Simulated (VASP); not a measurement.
Computed with PBE GGA, VASP's PBE PAW potentials (set 64) (plane waves; VASP).

The input files of a VASP run:

File POSCAR:
```
Cd31Te32
13.2498870
  1.0000000271   0.0000000000   0.0000000000
  0.0000000000   1.0000000271   0.0000000000
  0.0000000000   0.0000000000   1.0000000271
Cd Te
31 32
Direct
  0.5000795672   0.0008139894   0.0003394884
  0.7491085561   0.2508086225   0.9990202385
  0.7489956394   0.9988321760   0.2512398109
  0.0000843367   0.0001460790   0.0002052866
  0.2511717692   0.2510279073   0.0012941775
  0.4999259678   0.5001035453   0.0002502497
  0.7489755689   0.7490875215   0.0011757743
  0.2511753474   0.0013695693   0.2512377140
  0.5071550857   0.2554958931   0.2555086172
  0.7449106860   0.4931402872   0.2551581414
  0.5000237345   0.0001512586   0.5000144475
  0.7449722648   0.2551683891   0.4932296758
  0.7488347305   0.0009568796   0.7489299397
  0.0000261051   0.4999679408   0.0002852285
  0.2509994170   0.7492989931   0.9990319157
  0.0012053088   0.2510339073   0.2510432830
  0.2549998344   0.5068031243   0.2549285764
  0.4929710341   0.7452219408   0.2550868162
  0.9998432237   0.0004501677   0.5001678972
  0.2551897131   0.2552884919   0.5070797519
  0.7449188846   0.7448309904   0.5069435674
  0.2510951490   0.9989961424   0.7490020498
  0.4930702543   0.2552721126   0.7448971565
  0.7451253625   0.5067279887   0.7453094970
  0.9989315382   0.7492371773   0.2511523308
  0.0001261170   0.5000991621   0.4999803449
  0.2548830764   0.7451530341   0.4931435681
  0.9990154094   0.2509350912   0.7491672405
  0.2550677480   0.4929235784   0.7451435418
  0.5071573293   0.7450538535   0.7452821851
  0.0010600726   0.7491082032   0.7490824360
  0.6253825213   0.1253752499   0.1254937076
  0.8748083125   0.3747495640   0.1252530204
  0.8748022180   0.1253034421   0.3748270071
  0.1251219602   0.1251192276   0.1251328773
  0.3753608364   0.3752417161   0.1270728365
  0.6246483685   0.6247659794   0.1270089844
  0.8749586130   0.8750017242   0.1251346703
  0.3754230226   0.1270735233   0.3755070603
  0.6157724403   0.3847293840   0.3846661341
  0.8732181995   0.6246304746   0.3753044821
  0.6246549119   0.1269243047   0.6246895589
  0.8733070775   0.3754028266   0.6247730240
  0.8748966066   0.1250072736   0.8749568252
  0.1251200087   0.6254149987   0.1252277311
  0.3747640508   0.8751492671   0.1251648964
  0.1269444482   0.3753029625   0.3753511186
  0.3839905820   0.6158934754   0.3840676668
  0.6245800347   0.8731785921   0.3754860280
  0.1252040252   0.1252780951   0.6253203046
  0.3844936538   0.3846191615   0.6156422006
  0.6158402850   0.6156396970   0.6159889949
  0.8748604541   0.8748518175   0.6252180054
  0.3748316372   0.1253261338   0.8748344744
  0.6246355309   0.3753520174   0.8734279555
  0.8749318427   0.6253335747   0.8750303783
  0.1250470660   0.8750793045   0.3748710484
  0.1268275892   0.6246105394   0.6247442672
  0.3754813971   0.8732333154   0.6246956853
  0.1251539265   0.3747231140   0.8750165441
  0.3753280985   0.6246855654   0.8732817666
  0.6251616983   0.8750520586   0.8751503828
  0.1250527514   0.8750146024   0.8749604142
```

**INCAR**
```
SYSTEM = Cd31Te32
PREC = Normal
ENCUT = 400
EDIFF = 1E-6
NELM = 100
ALGO = Fast
LREAL = Auto
LASPH = .TRUE.
ISMEAR = 0
SIGMA = 0.05
GGA = PE
LMAXMIX = 4
LWAVE = .TRUE.
LCHARG = .FALSE.
NELMIN = 4
ISYM = 0
NELECT = 565.0
ISPIN = 2
NUPDOWN = 1
MAGMOM = 63*0.0159
LORBIT = 11
LHYPERFINE = .TRUE.
```

### KPOINTS
```
Automatic
0
gamma
 1 1 1
0 0 0
```

POTCAR, in this order: Cd Te (PBE.64 set). Program: vasp_gam. Read from the step before: WAVECAR.

What VASP printed:

### OSZICAR
```
       N       E                     dE             d eps       ncg     rms          rms(c)
DAV:   1    -0.147006381387E+03   -0.14701E+03   -0.19221E-05  1464   0.119E-02    0.818E-03
RMM:   2    -0.147006380014E+03    0.13728E-05   -0.51639E-06  1155   0.432E-03    0.325E-03
RMM:   3    -0.147006379667E+03    0.34781E-06   -0.14673E-06   977   0.158E-03    0.260E-03
RMM:   4    -0.147006379618E+03    0.48945E-07   -0.28777E-07   720   0.709E-04
   1 F= -.14700638E+03 E0= -.14698710E+03  d E =-.385608E-01  mag=     1.0000
```

OUTCAR:
```
------------------------ aborting loop because EDIFF is reached ----------------------------------------
  FORCE on cell =-STRESS in cart. coord.  units (eV):
  Direction    XX          YY          ZZ          XY          YZ          ZX
  --------------------------------------------------------------------------------------
  Total        0.2927347      0.2936745      0.2621785      0.0762373      0.0413793      0.0878011
  in kB        0.2016268      0.2022741      0.1805806      0.0525099      0.0285008      0.0604747
  external PRESSURE =       0.1948272 kB  Pullay stress =       0.0000000 kB
  volume of cell :     2326.14
      direct lattice vectors                 reciprocal lattice vectors
    13.249887359  0.000000000  0.000000000     0.075472340  0.000000000  0.000000000
     0.000000000 13.249887359  0.000000000     0.000000000  0.075472340  0.000000000
     0.000000000  0.000000000 13.249887359     0.000000000  0.000000000  0.075472340
 POSITION                                       TOTAL-FORCE (eV/Angst)
 -----------------------------------------------------------------------------------
      6.62600      0.01079      0.00450        -0.000482     -0.004588      0.000589
      9.92560      3.32319     13.23691        -0.003289      0.012077      0.007365
      9.92411     13.23441      3.32890        -0.005484      0.012034      0.002789
      0.00112      0.00194      0.00272        -0.006542     -0.004628     -0.004592
      3.32800      3.32609      0.01715         0.002033      0.006973     -0.016735
      6.62396      6.62632      0.00332        -0.000634      0.001998     -0.001583
      9.92384      9.92533      0.01558        -0.005389     -0.004581     -0.011884
      3.32805      0.01815      3.32887         0.003542     -0.014351      0.002810
      6.71975      3.38529      3.38546        -0.008094      0.001111      0.002811
      9.86998      6.53405      3.38082        -0.004379      0.000745      0.003424
      6.62526      0.00200      6.62514        -0.002121      0.002750      0.004247
      9.87080      3.38095      6.53524        -0.005791      0.009190      0.003941
      9.92198      0.01268      9.92324        -0.002097     -0.010658     -0.002826
      0.00035      6.62452      0.00378         0.000815      0.004224     -0.004304
      3.32571      9.92813     13.23706         0.007398     -0.014511      0.010161
      0.01597      3.32617      3.32630        -0.015308      0.006545      0.006039
      3.37872      6.71508      3.37777        -0.000846      0.000028      0.009387
      6.53181      9.87411      3.37987         0.002095     -0.013823     -0.000536
     13.24781      0.00596      6.62717         0.002527     -0.004299     -0.000007
      3.38123      3.38254      6.71875         0.006680      0.006570      0.000100
      9.87009      9.86893      6.71695        -0.004812     -0.008646      0.002088
      3.32698     13.23659      9.92419         0.006562      0.008419     -0.005215
      6.53313      3.38233      9.86980         0.006527      0.005451     -0.007526
      9.87283      6.71409      9.87527        -0.004052     -0.003636     -0.005699
     13.23573      9.92731      3.32774         0.014215     -0.009558      0.001612
      0.00167      6.62626      6.62468        -0.000342     -0.002903      0.000096
      3.37717      9.87319      6.53410         0.005175     -0.010613      0.007616
     13.23684      3.32486      9.92638         0.005620      0.006888     -0.005982
      3.37962      6.53118      9.87307         0.004237      0.006548     -0.012675
      6.71978      9.87188      9.87491        -0.010692     -0.008013     -0.010906
      0.01405      9.92560      9.92526        -0.011109     -0.008170     -0.006053
      8.28625      1.66121      1.66278        -0.010023      0.010903      0.017095
     11.59111      4.96539      1.65959        -0.001424      0.014938      0.002758
     11.59103      1.66026      4.96642        -0.003960      0.000820      0.010781
      1.65785      1.65782      1.65800         0.001052     -0.001385      0.001377
      4.97349      4.97191      1.68370         0.005783      0.004335     -0.003549
      8.27652      8.27808      1.68285        -0.001014      0.001674      0.001079
     11.59310     11.59367      1.65802        -0.002714      0.001380     -0.000501
      4.97431      1.68371      4.97543         0.002802     -0.000451     -0.001544
      8.15892      5.09762      5.09678        -0.005153      0.000451      0.004884
     11.57004      8.27628      4.97274         0.001199      0.003041      0.005554
      8.27661      1.68173      8.27707         0.000413      0.005559      0.002667
     11.57122      4.97405      8.27817         0.000952     -0.001512     -0.004208
     11.59228      1.65633     11.59308         0.002510     -0.003697     -0.002333
      1.65783      8.28668      1.65925         0.006004     -0.017060      0.003241
      4.96558     11.59563      1.65842         0.018128     -0.004320      0.004019
      1.68200      4.97272      4.97336        -0.000535      0.002036      0.002855
      5.08783      8.16052      5.08885         0.008665      0.002631      0.009996
      8.27562     11.56952      4.97515         0.000876      0.002421      0.000507
      1.65894      1.65992      8.28542         0.006988      0.002297     -0.014630
      5.09450      5.09616      8.15719        -0.000391      0.004595     -0.000907
      8.15981      8.15716      8.16178        -0.004067     -0.001076      0.003892
     11.59180     11.59169      8.28407        -0.005551     -0.000947     -0.015717
      4.96648      1.66056     11.59146         0.009628      0.002010     -0.004291
      8.27635      4.97337     11.57282        -0.001844     -0.001139      0.000504
     11.59275      8.28560     11.59405        -0.003456     -0.018649     -0.004657
      1.65686     11.59470      4.96700         0.007197     -0.000060      0.014403
      1.68045      8.27602      8.27779         0.003191      0.003296      0.001151
      4.97509     11.57024      8.27715        -0.001939     -0.003443      0.000291
      1.65828      4.96504     11.59387         0.003956      0.015720     -0.001194
      4.97306      8.27701     11.57089        -0.001149      0.001831      0.002301
      8.28332     11.59434     11.59564        -0.012713      0.000726     -0.004439
      1.65693     11.59384     11.59313         0.000625      0.004504      0.000064
 -----------------------------------------------------------------------------------
    total drift:                                0.010542      0.023610     -0.016629
  FREE ENERGIE OF THE ION-ELECTRON SYSTEM (eV)
  ---------------------------------------------------
  free  energy   TOTEN  =      -147.0063796177 eV

  energy  without entropy=     -146.9678188232  energy(sigma->0) =     -146.98709922

 total charge

# of ion       s       p       d       tot
------------------------------------------
    1        0.458   0.283   9.531  10.271
    2        0.456   0.284   9.531  10.271
    3        0.456   0.284   9.531  10.270
    4        0.455   0.285   9.531  10.272
    5        0.456   0.284   9.531  10.271
    6        0.454   0.283   9.531  10.268
    7        0.456   0.284   9.531  10.270
    8        0.456   0.284   9.531  10.270
    9        0.458   0.280   9.530  10.268
   10        0.458   0.280   9.530  10.268
   11        0.454   0.283   9.531  10.269
   12        0.458   0.280   9.530  10.268
   13        0.456   0.284   9.531  10.270
   14        0.458   0.283   9.531  10.271
   15        0.456   0.284   9.531  10.270
   16        0.456   0.284   9.531  10.271
   17        0.458   0.280   9.530  10.268
   18        0.458   0.280   9.530  10.268
   19        0.458   0.283   9.531  10.272
   20        0.458   0.280   9.530  10.268
   21        0.458   0.279   9.530  10.268
...
```
(Selected blocks of OUTCAR.)

The cell is charged, with a uniform compensating background.  The supercell is sampled at Γ alone, which is coarse: total energies, pressure and levels can be off, energies of defects by several tenths of an eV.

The cell is a supercell with a defect, built from CdTe (zinc blende): vac_Cd, charge -1. The smearing spreads its hole over three nearly degenerate levels, so the four Te atoms around the vacancy stay almost equivalent. This run doesn't show whether a distorted state with the hole on fewer Te atoms lies lower.
